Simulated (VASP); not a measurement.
# CaCd2As2 in VASP: single point with r2SCAN

Aim: the single point of CaCd2As2 with r2SCAN.

Program: VASP 6.6.1. These are calculated values, not measurements. Logs are shortened: lines on timing, memory, paths and dates and some standing lists are left out, and cuts for length are marked.

### 1 The cell of the first run

The typed cell holds 5 atoms: a = 4.380 Å, b = 4.380 Å, c = 7.377 Å, α = 90.00°, β = 90.00°, γ = 120.00°.

### 2 Single point, r2SCAN

File POSCAR:

```
CaCd2As2
1.0
    4.3801860000      0.0000000000      0.0000000000
   -2.1900930000      3.7933550000      0.0000000000
    0.0000000000      0.0000000000      7.3774880000
As Ca Cd
2 1 2
Direct
    0.3333000000      0.6667000000      0.2583000000
    0.6667000000      0.3333000000      0.7417000000
    0.0000000000      0.0000000000      0.0000000000
    0.3333000000      0.6667000000      0.6303000000
    0.6667000000      0.3333000000      0.3697000000
```

File INCAR.step1:

```
SYSTEM = CaCd2As2
PREC     = Accurate       ! precision mode
ENCUT    = 520            ! plane-wave cutoff, eV
ISMEAR   = -1             ! smearing method
SIGMA    = 0.1            ! smearing width, eV
LREAL    = .False.        ! projectors in reciprocal space
LASPH    = .True.         ! aspherical terms in the spheres
NELM     = 100            ! most SCF steps
NBANDS   = 30             ! bands
GGA      = PE             ! functional
ALGO     = Normal         ! electronic algorithm
EDIFF    = 1E-4           ! SCF threshold, eV
LWAVE    = .True.         ! write WAVECAR
LCHARG   = .False.        ! write CHGCAR
```

File INCAR.step2:

```
SYSTEM = CaCd2As2
PREC     = Accurate       ! precision mode
ENCUT    = 520            ! plane-wave cutoff, eV
EDIFF    = 1E-6           ! SCF threshold, eV
ISMEAR   = -1             ! smearing method
SIGMA    = 0.1            ! smearing width, eV
LREAL    = .False.        ! projectors in reciprocal space
LASPH    = .True.         ! aspherical terms in the spheres
NELM     = 100            ! most SCF steps
ALGO     = Normal         ! electronic algorithm
ISIF     = 2              ! what is computed and relaxed
LWAVE    = .False.        ! write WAVECAR
LCHARG   = .False.        ! write CHGCAR
METAGGA  = R2SCAN         ! meta-GGA
LMIXTAU  = .True.       
NBANDS   = 30             ! bands
ISTART   = 1
```

File KPOINTS:

```
Automatic mesh
0
Gamma
  7 7 4
  0 0 0
```

Potentials or basis: VASP PAW PBE potentials, release 64 (As, Ca_sv, Cd).

On the command line:

```console
$ cat potpaw_PBE.64/As/POTCAR potpaw_PBE.64/Ca_sv/POTCAR potpaw_PBE.64/Cd/POTCAR > POTCAR
$ cp INCAR.step1 INCAR
$ mpirun -np 1 vasp_std > vasp.out
$ cp INCAR.step2 INCAR
$ mpirun -np 1 vasp_std > vasp.out
```

OUTCAR:

```text
SYSTEM = CaCd2As2
   PREC = Accurate
   ENCUT = 520
   EDIFF = 1E-6
   ISMEAR = -1
   LREAL = .False.
   LASPH = .True.
   NELM = 100
   ISIF = 2
   METAGGA = R2SCAN
   ISTART = 1

 ion  position               nearest neighbor table
   1  0.333  0.667  0.258-   5 2.66   5 2.66   5 2.66   4 2.74
   2  0.667  0.333  0.742-   4 2.66   4 2.66   4 2.66   5 2.74
   3  0.000  0.000  0.000-
   4  0.333  0.667  0.630-   2 2.66   2 2.66   2 2.66   1 2.74   5 3.18   5 3.18   5 3.18
   5  0.667  0.333  0.370-   1 2.66   1 2.66   1 2.66   2 2.74   4 3.18   4 3.18   4 3.18

  LATTYP: Found a hexagonal cell.
 ALAT       =     4.3801860000
 C/A-ratio  =     1.6842864664

  Lattice vectors:

 A1 = (   4.3801860000,   0.0000000000,   0.0000000000)
 A2 = (  -2.1900930000,   3.7933550000,   0.0000000000)
 A3 = (   0.0000000000,   0.0000000000,   7.3774880000)

Analysis of symmetry for initial positions (statically):
=====================================================================
 Subroutine PRICEL returns:
 Original cell was already a primitive cell.

 Routine SETGRP: Setting up the symmetry group for a
 hexagonal supercell.

 Subroutine GETGRP returns: Found  4 space group operations
 (whereof  4 operations were pure point group operations)
 out of a pool of 24 trial point group operations.

The static configuration has the point symmetry C_2h.

Analysis of symmetry for dynamics (positions and initial velocities):
=====================================================================
 Subroutine PRICEL returns:
 Original cell was already a primitive cell.

 Routine SETGRP: Setting up the symmetry group for a
 hexagonal supercell.

 Subroutine GETGRP returns: Found  4 space group operations
 (whereof  4 operations were pure point group operations)
 out of a pool of 24 trial point group operations.

The dynamic configuration has the point symmetry C_2h.

 Subroutine INISYM returns: Found  4 space group operations
 (whereof  4 operations are pure point group operations),
 and found     1 'primitive' translations

----------------------------------------------------------------------------------------

                                     Primitive cell

  volume of cell :     122.5814

  direct lattice vectors                    reciprocal lattice vectors
     4.380186000  0.000000000  0.000000000     0.228300807  0.131809440  0.000000000
    -2.190093000  3.793355000  0.000000000     0.000000000  0.263618881  0.000000000
     0.000000000  0.000000000  7.377488000     0.000000000  0.000000000  0.135547493

  length of vectors
     4.380186000  4.380188296  7.377488000     0.263619019  0.263618881  0.135547493

  position of ions in fractional coordinates (direct lattice)
     0.333300000  0.666700000  0.258300000
     0.666700000  0.333300000  0.741700000
     0.000000000  0.000000000  0.000000000
     0.333300000  0.666700000  0.630300000
     0.666700000  0.333300000  0.369700000

  ion indices of the primitive-cell ions
   primitive index   ion index
                 1           1
                 2           2
                 3           3
                 4           4
                 5           5

----------------------------------------------------------------------------------------

 KPOINTS: Automatic mesh

Automatic generation of k-mesh.
 Grid dimensions read from file:
 generate k-points for:    7    7    4

 Generating k-lattice:

  Cartesian coordinates                     Fractional coordinates (reciprocal lattice)
     0.032614401  0.018829920  0.000000000     0.142857143  0.000000000  0.000000000
     0.000000000  0.037659840  0.000000000     0.000000000  0.142857143  0.000000000
     0.000000000  0.000000000  0.033886873     0.000000000  0.000000000  0.250000000

  Length of vectors
     0.037659860  0.037659840  0.033886873

  Shift w.r.t. Gamma in fractional coordinates (k-lattice)
     0.000000000  0.000000000  0.000000000

 Subroutine IBZKPT returns following result:
 ===========================================

 Found     60 irreducible k-points:

 Following reciprocal coordinates:
            Coordinates               Weight
  0.000000  0.000000  0.000000      1.000000
  0.142857  0.000000  0.000000      4.000000
 -0.142857  0.142857  0.000000      2.000000
  0.285714  0.000000  0.000000      4.000000
 -0.285714  0.285714  0.000000      2.000000
  0.428571  0.000000  0.000000      4.000000
[... 16 lines left out ...]
  0.000000  0.285714  0.250000      4.000000
 -0.285714  0.285714  0.250000      2.000000
 [... further k-points ...]
   k-points           NKPTS =     60   k-points in BZ     NKDIM =     60   number of bands    NBANDS=     30
   number of dos      NEDOS =    301   number of ions     NIONS =      5
   total plane-waves  NPLWV =  72576
   dimension x,y,z NGX =    36 NGY =   36 NGZ =   56
   dimension x,y,z NGXF=    72 NGYF=   72 NGZF=  112
   ions per type =               2   1   2
   NGX,Y,Z   is equivalent  to a cutoff of  13.66, 13.66, 12.62 a.u.
   NGXF,Y,Z  is equivalent  to a cutoff of  27.33, 27.33, 25.24 a.u.
 SYSTEM =  CaCd2As2
   PREC   = accura    normal or accurate (medium, high low for compatibility)
   ISTART =      1    job   : 0-new  1-cont  2-samecut
   ICHARG =      0    charge: 1-file 2-atom 10-const
   ISPIN  =      1    spin polarized calculation?
   LNONCOLLINEAR =      F non collinear calculations
   LSORBIT =      F    spin-orbit coupling
   LASPH  =      T    aspherical Exc in radial PAW
   ENCUT  =  520.0 eV  38.22 Ry    6.18 a.u.   8.14  8.14 13.72*2*pi/ulx,y,z
   NELM   =    100;   NELMIN=  2; NELMDL=  0     # of ELM steps
   EDIFF  = 0.1E-05   stopping-criterion for ELM
   LREAL  =      F    real-space projection
   EDIFFG = 0.1E-04   stopping-criterion for IOM
   NSW    =      0    number of steps for IOM
   IBRION =     -1    ionic relax: 0-MD 1-quasi-New 2-CG
   NFREE  =      0    steps in history (QN), initial steepest desc. (CG)
   ISIF   =      2    stress and relaxation
   ISYM   =      2    0-nonsym 1-usesym 2-fastsym
   POTIM  = 0.5000    time-step for ionic-motion
   TEBEG  =    0.0;   TEEND  =   0.0 temperature during run
   PSTRESS=    0.0 pullay stress
   NELECT =      44.0000    total number of electrons
   NUPDOWN=      -1.0000    fix difference up-down
   EMIN   =  10.00;   EMAX   =-10.00  energy-range for DOS
   EFERMI =   0.00;   METHOD = LEGACY
   ISMEAR =    -1;   SIGMA  =   0.10  broadening in eV -4-tet -1-fermi 0-gaus
   EFERMI_NEDOS =   21; number of points for ismear=-14 and -15
   IALGO  =     38    algorithm
   IMIX   =      4    mixing-type and parameters
     AMIX     =   0.40;   BMIX     =  1.00
     AMIX_MAG =   1.60;   BMIX_MAG =  1.00
  volume/ion in A,a.u.               =      24.52       165.44
  Fermi-wavevector in a.u.,A,eV,Ry     =   1.163458  2.198618 18.417329  1.353636
  Thomas-Fermi vector in A             =   2.300008
   LORBIT       =      0    0 simple, 1 ext, 2 COOP (PROOUT), +10 PAW based schemes
   METAGGA = R2SCAN    functional components
   LHFCALC =     F    Hartree Fock is set to
   AEXX    =    0.0000 exact exchange contribution
   IVDW    =     0    specifies the selected vdW correction
   LEPSILON=     F    determine dielectric tensor
   LRPA    =     F    only Hartree local field effects (RPA)
 non-spin polarized calculation
  energy-cutoff  :      520.00
  volume of cell :      122.58
 maximum number of plane-waves:      3318
 NGX is ok and might be reduce to    36
   NGX = 17   NGY = 17   NGZ = 27

 number of electron      44.0000002 magnetization

 Free energy of the ion-electron system (eV)
  ---------------------------------------------------
  ext. energy  EPLUGINS =         0.00000000
  ---------------------------------------------------
  free energy    TOTEN  =       -80.17429006 eV

  energy without entropy =      -80.17358050  energy(sigma->0) =      -80.17393528

 E-fermi :   3.5243     XC(G=0): -10.1732

 val. band max:        3.1398888702   @ k =   0.0000   0.0000   0.0000
 cond. band min:       3.8154349369   @ k =   0.0000   0.0000   0.0000
 fundamental gap:      0.6755460667
 Fermi energy:         3.5243215714

 k-point     1 :       0.0000    0.0000    0.0000
  band No.  band energies     occupation
      1     -40.1578      2.00000
      2     -20.2917      2.00000
      3     -20.2530      2.00000
      4     -20.2529      2.00000
      5      -8.9481      2.00000
      6      -8.4393      2.00000
[... 22 lines left out ...]
     29       6.7144      0.00000
     30       8.0072      0.00000

 k-point     2 :       0.1429    0.0000    0.0000
  band No.  band energies     occupation
      1     -40.1574      2.00000
      2     -20.2900      2.00000
      3     -20.2602      2.00000
      4     -20.2546      2.00000
      5      -8.8464      2.00000
      6      -8.4063      2.00000
[... 22 lines left out ...]
     29       6.7237      0.00000
     30       7.9535      0.00000

 k-point     3 :      -0.1429    0.1429    0.0000
  band No.  band energies     occupation
      1     -40.1574      2.00000
      2     -20.2900      2.00000
      3     -20.2602      2.00000
      4     -20.2546      2.00000
      5      -8.8464      2.00000
      6      -8.4064      2.00000
[... 22 lines left out ...]
     29       6.7236      0.00000
     30       7.9530      0.00000

 k-point     4 :       0.2857    0.0000    0.0000
  band No.  band energies     occupation
      1     -40.1566      2.00000
      2     -20.2862      2.00000
      3     -20.2765      2.00000
      4     -20.2583      2.00000
      5      -8.6117      2.00000
      6      -8.3420      2.00000
[... 616 lines left out ...]
     29       7.5416      0.00000
     30       8.3241      0.00000

 k-point    23 :       0.0000    0.2857    0.2500
  band No.  band energies     occupation
      1     -40.1566      2.00000
      2     -20.2862      2.00000
      3     -20.2764      2.00000
      4     -20.2583      2.00000
      5      -8.5793      2.00000
      6      -8.3610      2.00000
[... 22 lines left out ...]
     29       7.0899      0.00000
     30       8.6511      0.00000

 k-point    24 :      -0.2857    0.2857    0.2500
  band No.  band energies     occupation
      1     -40.1566      2.00000
      2     -20.2862      2.00000
      3     -20.2764      2.00000
      4     -20.2583      2.00000
      5      -8.5634      2.00000
      6      -8.3771      2.00000
[... 22 lines left out ...]
     29       7.5412      0.00000
     30       8.3239      0.00000

 [... further k-points ...]

------------------------ aborting loop because EDIFF is reached ----------------------------------------

  FORCE on cell =-STRESS in cart. coord.  units (eV):
  Direction    XX          YY          ZZ          XY          YZ          ZX
  --------------------------------------------------------------------------------------
  -------------------------------------------------------------------------------------
  Total        1.3009124      1.3067090      0.7373864      0.0050184      0.0015379     -0.0026638
  in kB       17.0033341     17.0790971      9.6378723      0.0655920      0.0201009     -0.0348161
  external PRESSURE =      14.5734345 kB  Pullay stress =       0.0000000 kB

 VOLUME and BASIS-vectors are now :
 -----------------------------------------------------------------------------
  energy-cutoff  :      520.00
  volume of cell :      122.58
      direct lattice vectors                 reciprocal lattice vectors
     4.380186000  0.000000000  0.000000000     0.228300807  0.131809440  0.000000000
    -2.190093000  3.793355000  0.000000000     0.000000000  0.263618881  0.000000000
     0.000000000  0.000000000  7.377488000     0.000000000  0.000000000  0.135547493

 POSITION                                       TOTAL-FORCE (eV/Angst)
 -----------------------------------------------------------------------------------
     -0.00022      2.52903      1.90561         0.002418     -0.001396     -1.071366
      2.19031      1.26433      5.47188        -0.002418      0.001396      1.071366
      0.00000      0.00000      0.00000        -0.000000      0.000000      0.000000
     -0.00022      2.52903      4.65003         0.002491     -0.001438      0.224022
      2.19031      1.26433      2.72746        -0.002491      0.001438     -0.224022
 -----------------------------------------------------------------------------------
    total drift:                                0.000000      0.000000     -0.000000

  FREE ENERGIE OF THE ION-ELECTRON SYSTEM (eV)
  ---------------------------------------------------
  free  energy   TOTEN  =       -80.1742900636 eV

  energy  without entropy=      -80.1735805023  energy(sigma->0) =      -80.17393528
```

It took 9.7 min on 1 thread of Intel Xeon Platinum 8259CL at 2.50GHz (Skylake/Cascade Lake), shared host; peak memory 0.43 GiB.

What came out:

```
Free energy            : -80.1743 eV
Pressure               : 1.5 GPa
Largest force          : 1.071 eV/Å
Band gap on the k mesh : 0.68 eV
```

Forces on the atoms (eV/Å):
```
As   0.002 -0.001 -1.071
As  -0.002  0.001  1.071
Ca   0.000  0.000  0.000
Cd   0.002 -0.001  0.224
Cd  -0.002  0.001 -0.224
```

Stress tensor (GPa, compression positive):
```
1.70 0.01 0.00
0.01 1.71 0.00
0.00 0.00 0.96
```

Levels at points of the mesh, in eV from the valence-band top:
```
           k point  band 19  band 20  band 21  band 22  band 23  band 24  band 25  band 26
(0.00, 0.00, 0.00)    -1.18    -0.12     0.00     0.00     0.68     0.93     2.44     2.90
(0.00, 0.00, 0.50)    -0.73    -0.72    -0.65    -0.65     0.99     1.73     2.94     2.94
```

Caveat: semilocal functionals underestimate gaps, and a narrow one can read as zero; the PAW data sets were made with another functional, which shifts forces and pressure a little. A k mesh can miss the band edges.
